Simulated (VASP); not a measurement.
Level of theory: PBE GGA, VASP's PBE PAW potentials (set 64) (plane waves; VASP).

VASP input:

INCAR:
```
ALGO=Normal
EDIFF=1E-6
EDIFFG=-0.03
ENCUT=300
GGA=PE
IBRION=2
ISIF=2
ISMEAR=-1
LASPH=.TRUE.
LCHARG=.FALSE.
LMAXMIX=4
LREAL=.FALSE.
LWAVE=.FALSE.
NELM=100
NSW=50
PREC=Accurate
SIGMA=0.1
SYSTEM=TiSi2
```

### POSCAR
```
TiSi2
1.0
  1.7695180000  -6.7761780000   0.0000000000
  1.7695180000   6.7761780000   0.0000000000
  0.0000000000   0.0000000000   3.5740830000
Ti Si
2 4
Direct
  0.8874180000   0.0913810000   0.7451550000
  0.1104930000   0.8849400000   0.2394340000
  0.5463330000   0.4373360000   0.7655460000
  0.4397780000   0.5583230000   0.2480120000
  0.2636240000   0.7697500000   0.7516380000
  0.7523530000   0.2582690000   0.2502160000
```

KPOINTS:
```
Automatic mesh
0
Gamma
10 10 9
0 0 0
```

POTCAR, in this order: Ti_sv Si (PBE.64 set). Program: vasp_std.

Problem. What will the output report for the number of irreducible k-points (NKPTS), largest plane-wave count, number of space-group operations, FFT grid (NGX, NGY, NGZ)?

Solution. 
```yaml
number of irreducible k-points (NKPTS): 452
largest_plane_wave_count: 1026
number_of_space_group_operations: 1
FFT grid (NGX, NGY, NGZ): 40 × 40 × 20
```

The structure comes from a computed database's TiSi2 entry; how it stands against other phases isn't given here. In the starting cell atoms are displaced from their ideal sites. This run relaxes the ions in a fixed cell. The run is one of a series of settings (EDIFFG = -0.03, IBRION = 2, NSW = 50 against the base run), some of them coarse on purpose.
